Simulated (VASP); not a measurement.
# NbPb3 (Pm-3m) in VASP: notebook

The runs below take NbPb3 through relaxation of cell and atoms, with PBE.

Program: VASP 6.6.1. These are calculated values, not measurements. Logs are shortened: lines on timing, memory, paths and dates and some standing lists are left out, and cuts for length are marked.

## 1. The cell of the first run

The structure is cubic, space group Pm-3m (No. 221). Conventional cell: a = 4.742 Å, b = 4.742 Å, c = 4.742 Å, α = 90.00°, β = 90.00°, γ = 90.00°. Within 4.4 Å of Pb (site symmetry 4/mmm) lie 8 Pb at 3.35 Å and 4 Nb at 3.35 Å. Within 4.4 Å of Nb (site symmetry m-3m) lie 12 Pb at 3.35 Å.

## 2. Relaxation of cell and atoms, PBE

File INCAR:

```
ALGO = Normal
EDIFF = 1E-7
EDIFFG = -0.01
ENCUT = 500
GGA = PE
GGA_COMPAT = F
IBRION = 2
ISIF = 3
ISMEAR = -1
LASPH = T
LCHARG = F
LREAL = F
LWAVE = F
NELM = 120
NELMIN = 4
NSW = 80
PREC = Accurate
SIGMA = 0.05
```

File KPOINTS:

```
k-points
0
Gamma
  4 4 4
```

File POSCAR:

```
NbPb3
1.0
    4.7416032659      0.0000000000      0.0000000000
    0.0000000000      4.7416032659      0.0000000000
    0.0000000000      0.0000000000      4.7416032659
Pb Nb
3 1
Direct
    0.0000000000      0.0000000000      0.0000000000
    0.0000000000      0.5000000000      0.5000000000
    0.5000000000      0.0000000000      0.5000000000
    0.5000000000      0.5000000000      0.0000000000
```

Potentials or basis: VASP PAW PBE potentials, release 64 (Pb_d, Nb_sv).

Launch:

```sh
> cat potpaw_PBE.64/Pb_d/POTCAR potpaw_PBE.64/Nb_sv/POTCAR > POTCAR
> mpirun -np 1 vasp_std > vasp.out
```

OUTCAR:

```text
EDIFF = 1E-7
   EDIFFG = -0.01
   ENCUT = 500
   GGA = PE
   IBRION = 2
   ISIF = 3
   ISMEAR = -1
   LASPH = T
   LREAL = F
   NELM = 120
   NELMIN = 4
   NSW = 80
   PREC = Accurate

 ion  position               nearest neighbor table
   1  0.000  0.000  0.000-   2 3.35   3 3.35   4 3.35   2 3.35   3 3.35   2 3.35   4 3.35   2 3.35
                             3 3.35   4 3.35   3 3.35   4 3.35
   2  0.000  0.500  0.500-   1 3.35   3 3.35   4 3.35   1 3.35   4 3.35   1 3.35   3 3.35   1 3.35
                             3 3.35   4 3.35   4 3.35   3 3.35
   3  0.500  0.000  0.500-   1 3.35   2 3.35   4 3.35   1 3.35   4 3.35   2 3.35   4 3.35   4 3.35
                             1 3.35   2 3.35   1 3.35   2 3.35
   4  0.500  0.500  0.000-   1 3.35   2 3.35   3 3.35   2 3.35   3 3.35   1 3.35   3 3.35   3 3.35
                             1 3.35   2 3.35   2 3.35   1 3.35

  LATTYP: Found a simple cubic cell.
 ALAT       =     4.7416032659

  Lattice vectors:

 A1 = (   4.7416032659,   0.0000000000,   0.0000000000)
 A2 = (   0.0000000000,   4.7416032659,   0.0000000000)
 A3 = (   0.0000000000,   0.0000000000,   4.7416032659)

Analysis of symmetry for initial positions (statically):
=====================================================================
 Subroutine PRICEL returns:
 Original cell was already a primitive cell.

 Routine SETGRP: Setting up the symmetry group for a
 simple cubic supercell.

 Subroutine GETGRP returns: Found 48 space group operations
 (whereof 16 operations were pure point group operations)
 out of a pool of 48 trial point group operations.

The static configuration has the point symmetry D_4h.
 The point group associated with its full space group is O_h .

Analysis of symmetry for dynamics (positions and initial velocities):
=====================================================================
 Subroutine PRICEL returns:
 Original cell was already a primitive cell.

 Routine SETGRP: Setting up the symmetry group for a
 simple cubic supercell.

 Subroutine GETGRP returns: Found 48 space group operations
 (whereof 16 operations were pure point group operations)
 out of a pool of 48 trial point group operations.

The dynamic configuration has the point symmetry D_4h.
 The point group associated with its full space group is O_h .

 Subroutine INISYM returns: Found 48 space group operations
 (whereof 16 operations are pure point group operations),
 and found     1 'primitive' translations

----------------------------------------------------------------------------------------

                                     Primitive cell

  volume of cell :     106.6045

  direct lattice vectors                    reciprocal lattice vectors
     4.741603266  0.000000000  0.000000000     0.210899129  0.000000000  0.000000000
     0.000000000  4.741603266  0.000000000     0.000000000  0.210899129  0.000000000
     0.000000000  0.000000000  4.741603266     0.000000000  0.000000000  0.210899129

  length of vectors
     4.741603266  4.741603266  4.741603266     0.210899129  0.210899129  0.210899129

  position of ions in fractional coordinates (direct lattice)
     0.000000000  0.000000000  0.000000000
     0.000000000  0.500000000  0.500000000
     0.500000000  0.000000000  0.500000000
     0.500000000  0.500000000  0.000000000

  ion indices of the primitive-cell ions
   primitive index   ion index
                 1           1
                 2           2
                 3           3
                 4           4

----------------------------------------------------------------------------------------

 KPOINTS: k-points

Automatic generation of k-mesh.
 Grid dimensions read from file:
 generate k-points for:    4    4    4

 Generating k-lattice:

  Cartesian coordinates                     Fractional coordinates (reciprocal lattice)
     0.052724782  0.000000000  0.000000000     0.250000000  0.000000000  0.000000000
     0.000000000  0.052724782  0.000000000     0.000000000  0.250000000  0.000000000
     0.000000000  0.000000000  0.052724782     0.000000000  0.000000000  0.250000000

  Length of vectors
     0.052724782  0.052724782  0.052724782

  Shift w.r.t. Gamma in fractional coordinates (k-lattice)
     0.000000000  0.000000000  0.000000000

 Subroutine IBZKPT returns following result:
 ===========================================

 Found     10 irreducible k-points:

 Following reciprocal coordinates:
            Coordinates               Weight
  0.000000  0.000000  0.000000      1.000000
  0.250000  0.000000  0.000000      6.000000
  0.500000  0.000000  0.000000      3.000000
  0.250000  0.250000  0.000000     12.000000
  0.500000  0.250000  0.000000     12.000000
  0.500000  0.500000  0.000000      3.000000
  0.250000  0.250000  0.250000      8.000000
  0.500000  0.250000  0.250000     12.000000
  0.500000  0.500000  0.250000      6.000000
  0.500000  0.500000  0.500000      1.000000
   k-points           NKPTS =     10   k-points in BZ     NKDIM =     10   number of bands    NBANDS=     33
   number of dos      NEDOS =    301   number of ions     NIONS =      4
   total plane-waves  NPLWV =  46656
   dimension x,y,z NGX =    36 NGY =   36 NGZ =   36
   dimension x,y,z NGXF=    72 NGYF=   72 NGZF=   72
   ions per type =               3   1
   NGX,Y,Z   is equivalent  to a cutoff of  12.62, 12.62, 12.62 a.u.
   NGXF,Y,Z  is equivalent  to a cutoff of  25.24, 25.24, 25.24 a.u.
 SYSTEM =  unknown system
   PREC   = accura    normal or accurate (medium, high low for compatibility)
   ISTART =      0    job   : 0-new  1-cont  2-samecut
   ICHARG =      2    charge: 1-file 2-atom 10-const
   ISPIN  =      1    spin polarized calculation?
   LNONCOLLINEAR =      F non collinear calculations
   LSORBIT =      F    spin-orbit coupling
   LASPH  =      T    aspherical Exc in radial PAW
   ENCUT  =  500.0 eV  36.75 Ry    6.06 a.u.   8.65  8.65  8.65*2*pi/ulx,y,z
   NELM   =    120;   NELMIN=  4; NELMDL= -5     # of ELM steps
   EDIFF  = 0.1E-06   stopping-criterion for ELM
   LREAL  =      F    real-space projection
   EDIFFG = -.1E-01   stopping-criterion for IOM
   NSW    =     80    number of steps for IOM
   IBRION =      2    ionic relax: 0-MD 1-quasi-New 2-CG
   NFREE  =      1    steps in history (QN), initial steepest desc. (CG)
   ISIF   =      3    stress and relaxation
   ISYM   =      2    0-nonsym 1-usesym 2-fastsym
   POTIM  = 0.5000    time-step for ionic-motion
   TEBEG  =    0.0;   TEEND  =   0.0 temperature during run
   PSTRESS=    0.0 pullay stress
   NELECT =      55.0000    total number of electrons
   NUPDOWN=      -1.0000    fix difference up-down
   EMIN   =  10.00;   EMAX   =-10.00  energy-range for DOS
   EFERMI =   0.00;   METHOD = LEGACY
   ISMEAR =    -1;   SIGMA  =   0.05  broadening in eV -4-tet -1-fermi 0-gaus
   EFERMI_NEDOS =   21; number of points for ismear=-14 and -15
   IALGO  =     38    algorithm
   IMIX   =      4    mixing-type and parameters
     AMIX     =   0.40;   BMIX     =  1.00
     AMIX_MAG =   1.60;   BMIX_MAG =  1.00
  volume/ion in A,a.u.               =      26.65       179.85
  Fermi-wavevector in a.u.,A,eV,Ry     =   1.313017  2.481243 23.456647  1.724015
  Thomas-Fermi vector in A             =   2.443370
   LORBIT       =      0    0 simple, 1 ext, 2 COOP (PROOUT), +10 PAW based schemes
   GGA     = PE    functional components
   LHFCALC =     F    Hartree Fock is set to
   AEXX    =    0.0000 exact exchange contribution
   IVDW    =     0    specifies the selected vdW correction
   LEPSILON=     F    determine dielectric tensor
   LRPA    =     F    only Hartree local field effects (RPA)
 conjugate gradient relaxation of ions
 non-spin polarized calculation
  energy-cutoff  :      500.00
  volume of cell :      106.60
 maximum number of plane-waves:      2730
 NGX is ok and might be reduce to    36
   NGX = 17   NGY = 17   NGZ = 17

--------------------------------------- Ionic step        1  -------------------------------------------

 number of electron      54.9999995 magnetization

 Free energy of the ion-electron system (eV)
  ---------------------------------------------------
  ext. energy  EPLUGINS =         0.00000000
  ---------------------------------------------------
  free energy    TOTEN  =       -18.21533926 eV

  energy without entropy =      -18.14577591  energy(sigma->0) =      -18.18055759

------------------------ aborting loop because EDIFF is reached ----------------------------------------

  FORCE on cell =-STRESS in cart. coord.  units (eV):
  Direction    XX          YY          ZZ          XY          YZ          ZX
  --------------------------------------------------------------------------------------
  -------------------------------------------------------------------------------------
  Total       -0.0430637     -0.0430637     -0.0430637      0.0000000      0.0000000     -0.0000000
  in kB       -0.6472113     -0.6472113     -0.6472113      0.0000000      0.0000000     -0.0000000
  external PRESSURE =      -0.6472113 kB  Pullay stress =       0.0000000 kB

 VOLUME and BASIS-vectors are now :
 -----------------------------------------------------------------------------
  energy-cutoff  :      500.00
  volume of cell :      106.60
      direct lattice vectors                 reciprocal lattice vectors
     4.741603266  0.000000000  0.000000000     0.210899129  0.000000000  0.000000000
     0.000000000  4.741603266  0.000000000     0.000000000  0.210899129  0.000000000
     0.000000000  0.000000000  4.741603266     0.000000000  0.000000000  0.210899129

 POSITION                                       TOTAL-FORCE (eV/Angst)
 -----------------------------------------------------------------------------------
      0.00000      0.00000      0.00000         0.000000      0.000000      0.000000
      0.00000      2.37080      2.37080         0.000000      0.000000      0.000000
      2.37080      0.00000      2.37080         0.000000      0.000000      0.000000
      2.37080      2.37080      0.00000         0.000000      0.000000      0.000000
 -----------------------------------------------------------------------------------
    total drift:                                0.000000      0.000000      0.000000

  FREE ENERGIE OF THE ION-ELECTRON SYSTEM (eV)
  ---------------------------------------------------
  free  energy   TOTEN  =       -18.2153392642 eV

  energy  without entropy=      -18.1457759079  energy(sigma->0) =      -18.18055759

--------------------------------------- Ionic step        2  -------------------------------------------

 number of electron      54.9999994 magnetization

 Free energy of the ion-electron system (eV)
  ---------------------------------------------------
  ext. energy  EPLUGINS =         0.00000000
  ---------------------------------------------------
  free energy    TOTEN  =       -18.21536294 eV

  energy without entropy =      -18.14577792  energy(sigma->0) =      -18.18057043

 E-fermi :   8.4477     XC(G=0): -10.7565

 val. band max:        8.3960847338   @ k =   0.5000   0.2500   0.2500
 cond. band min:       8.4569207857   @ k =   0.5000   0.2500   0.0000
 fundamental gap:      0.0608360519
 Fermi energy:         8.4476571561

 k-point     1 :       0.0000    0.0000    0.0000
  band No.  band energies     occupation
      1     -47.1663      2.00000
      2     -23.2091      2.00000
      3     -23.2091      2.00000
      4     -23.2091      2.00000
      5      -8.7669      2.00000
      6      -8.7577      2.00000
[... 25 lines left out ...]
     32      10.8780      0.00000
     33      10.8780      0.00000

 k-point     2 :       0.2500    0.0000    0.0000
  band No.  band energies     occupation
      1     -47.1662      2.00000
      2     -23.2115      2.00000
      3     -23.2092      2.00000
      4     -23.2092      2.00000
      5      -8.7466      2.00000
      6      -8.7107      2.00000
[... 280 lines left out ...]
 k-point    10 :       0.5000    0.5000    0.5000
  band No.  band energies     occupation
      1     -47.1660      2.00000
      2     -23.2123      2.00000
      3     -23.2123      2.00000
      4     -23.2123      2.00000
      5      -8.6514      2.00000
      6      -8.6514      2.00000
[... 25 lines left out ...]
     32       9.2478      0.00000
     33      14.9227      0.00000

------------------------ aborting loop because EDIFF is reached ----------------------------------------

  FORCE on cell =-STRESS in cart. coord.  units (eV):
  Direction    XX          YY          ZZ          XY          YZ          ZX
  --------------------------------------------------------------------------------------
  -------------------------------------------------------------------------------------
  Total        0.0135112      0.0135112      0.0135112      0.0000000      0.0000000     -0.0000000
  in kB        0.2033786      0.2033786      0.2033786      0.0000000      0.0000000     -0.0000000
  external PRESSURE =       0.2033786 kB  Pullay stress =       0.0000000 kB

 VOLUME and BASIS-vectors are now :
 -----------------------------------------------------------------------------
  energy-cutoff  :      500.00
  volume of cell :      106.44
      direct lattice vectors                 reciprocal lattice vectors
     4.739140588 -0.000000000 -0.000000000     0.211008722 -0.000000000 -0.000000000
     0.000000000  4.739140588 -0.000000000     0.000000000  0.211008722 -0.000000000
     0.000000000  0.000000000  4.739140588     0.000000000  0.000000000  0.211008722

 POSITION                                       TOTAL-FORCE (eV/Angst)
 -----------------------------------------------------------------------------------
      0.00000      0.00000      0.00000        -0.000000      0.000000      0.000000
      0.00000      2.36957      2.36957        -0.000000     -0.000000      0.000000
      2.36957      0.00000      2.36957        -0.000000     -0.000000      0.000000
      2.36957      2.36957     -0.00000         0.000000      0.000000      0.000000
 -----------------------------------------------------------------------------------
    total drift:                                0.000000      0.000000      0.000000

  FREE ENERGIE OF THE ION-ELECTRON SYSTEM (eV)
  ---------------------------------------------------
  free  energy   TOTEN  =       -18.2153629404 eV

  energy  without entropy=      -18.1457779248  energy(sigma->0) =      -18.18057043

 reached required accuracy - stopping structural energy minimisation
```

It took 49 s on 1 thread of Intel Xeon 8481C, shared host; peak memory 0.21 GiB.

Results:

```
Free energy                           : -18.2154 eV
Relaxed volume                        : 26.61 Å³/atom
Relaxed cell                          : a = 4.739 Å, b = 4.739 Å, c = 4.739 Å, α = 90.00°, β = 90.00°, γ = 90.00°
Space group after relaxing (to 0.1 Å) : Pm-3m (No. 221)
Energy gained by relaxing             : 0.0 meV/atom
Ionic steps                           : 2
Pressure after relaxing               : 0.0 GPa
Band gap on the k mesh                : zero (an odd number of electrons rules out a gap without spin polarisation)
```

Final structure:
```xyz
4
Lattice="4.7391 0.0000 0.0000 0.0000 4.7391 0.0000 0.0000 0.0000 4.7391" Properties=species:S:1:pos:R:3 pbc="T T T"
Pb    0.0000    0.0000    0.0000
Pb    0.0000    2.3696    2.3696
Pb    2.3696    0.0000    2.3696
Nb    2.3696    2.3696    0.0000
```

Caveat: spin-orbit coupling is left out, which moves the levels of the heavy elements.

## 3. Relaxation of cell and atoms, PBE

This run uses another cell than the first one, of 26.96 Å³/atom.

File INCAR:

```
SYSTEM = NbPb3
  PREC = Accurate
  ENCUT = 500
  EDIFF = 1E-7
  ISMEAR = -1
  SIGMA = 0.05
  LREAL = .FALSE.
  LASPH = .TRUE.
  NELM = 120
  ALGO = Normal
  ISIF = 3
  LWAVE = .FALSE.
  LCHARG = .FALSE.
  GGA = PE
  IBRION = 2
  NSW = 80
  EDIFFG = -0.01
  GGA_COMPAT = .FALSE.
  NELMIN = 4
```

File KPOINTS:

```
regular mesh
0
G
  4 4 4
  0 0 0
```

File POSCAR:

```
NbPb3
1.0
    4.7600000000      0.0000000000      0.0000000000
    0.0000000000      4.7600000000      0.0000000000
    0.0000000000      0.0000000000      4.7600000000
Pb Nb
3 1
Direct
    0.0000000000      0.0000000000      0.0000000000
    0.0000000000      0.5000000000      0.5000000000
    0.5000000000      0.0000000000      0.5000000000
    0.5000000000      0.5000000000      0.0000000000
```

Potentials or basis: VASP PAW PBE potentials, release 64 (Pb_d, Nb_sv).

Launch:

```sh
> cat potpaw_PBE.64/Pb_d/POTCAR potpaw_PBE.64/Nb_sv/POTCAR > POTCAR
> mpirun -np 1 vasp_std > vasp.out
```

It took 2.7 min on 1 thread of Intel Xeon 8481C, shared host; peak memory 0.22 GiB.

Results (log left out):

```yaml
Free_energy: -18.2160 eV
Relaxed_volume: 26.62 Å³/atom
Relaxed_cell: a = 4.740 Å, b = 4.740 Å, c = 4.740 Å, α = 90.00°, β = 90.00°, γ = 90.00°
Space_group_after_relaxing_to_0.1_Å: Pm-3m (No. 221)
Energy_gained_by_relaxing: 0.7 meV/atom
Ionic_steps: 3
Pressure_after_relaxing: 0.0 GPa
Band_gap_on_the_k_mesh: zero (an odd number of electrons rules out a gap without spin polarisation)
```

Step by step:
```
step  energy change (eV)  largest force (eV/Å)  pressure (GPa)  volume (Å³)
   1              0.0000                0.0000           -0.68       107.85
   2             -0.0027                0.0000            0.21       106.07
   3             -0.0030                0.0000            0.00       106.48
```

Final structure:
```xyz
4
Lattice="4.7397 0.0000 0.0000 0.0000 4.7397 0.0000 0.0000 0.0000 4.7397" Properties=species:S:1:pos:R:3 pbc="T T T"
Pb    0.0000    0.0000    0.0000
Pb    0.0000    2.3698    2.3698
Pb    2.3698    0.0000    2.3698
Nb    2.3698    2.3698    0.0000
```

Levels at points of the mesh, in eV from the Fermi level:
```csv
k point,band 25,band 26,band 27,band 28,band 29,band 30
"(0.00, 0.00, 0.00)",-2.90,-0.07,-0.07,-0.07,0.20,0.20
"(0.50, 0.00, 0.00)",-2.02,-0.98,-0.08,0.03,0.03,0.46
"(0.50, 0.50, 0.00)",-1.71,-1.00,0.10,0.15,0.44,0.44
"(0.50, 0.50, 0.50)",-3.59,-3.59,0.20,0.36,0.36,0.80
```

Caveat: spin-orbit coupling is left out, which moves the levels of the heavy elements.

The gap in the log of VASP goes by the Fermi energy; the results here count the filled bands.